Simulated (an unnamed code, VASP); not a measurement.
# Two plane-wave programs on TlW

```
Tl W
1.0
     3.59118    0.00000    0.00000
     0.00000    3.59118    0.00000
     0.00000    0.00000    3.59118
Tl W
1 1
Direct
  0.00000 0.00000 0.00000
  0.50000 0.50000 0.50000
```

Alike in both runs: task relaxation of cell and atoms; functional PBE; k mesh 6 × 6 × 6; occupations gaussian, width 0.1 eV; no spin polarisation.

```csv
,VASP,unnamed code
version,VASP 6.6.1,unnamed code
potentials or method,"VASP PAW PBE potentials, release 64 (Tl_d, W_sv)","scalar-relativistic, plane waves, PAW"
plane-wave cutoff (eV),600,420
valence electrons in the cell,27,27
```

|  | VASP | unnamed code | unnamed code less VASP |
| --- | --- | --- | --- |
| gap on the k mesh at the Fermi level, each at its own relaxed structure (eV) | none | none | - |
| relaxed volume (Å³/atom) | 19.06 | 19.11 | +0.053 |
| relaxed cell length with the largest relative difference (Å) | 3.365 | 3.369 | +0.0031 |
| energy change over the relaxation (meV/atom) | -282 | -285 | -2.6 |

A gap of «none» marks a metal or a gap that the smearing closes.

Caveats: the volume moved by over 15 % (VASP). Spin-orbit coupling is left out, which matters for the levels of Tl, W.

Time and hardware:

- unnamed code: 6.1 s of wall time on 1 thread of an Arm Neoverse V1, started by `dft run input.yaml --threads 1 --pin off --max-ram 2560MiB --backend cpu --events-out ev --progress --plain --runs-dir out`.

Each time is that of a single run on a host shared with other jobs, which can slow it. The unnamed code's time covers its whole relaxation, of 5 steps. The unnamed code was a development build. These times show the scale of the cost.
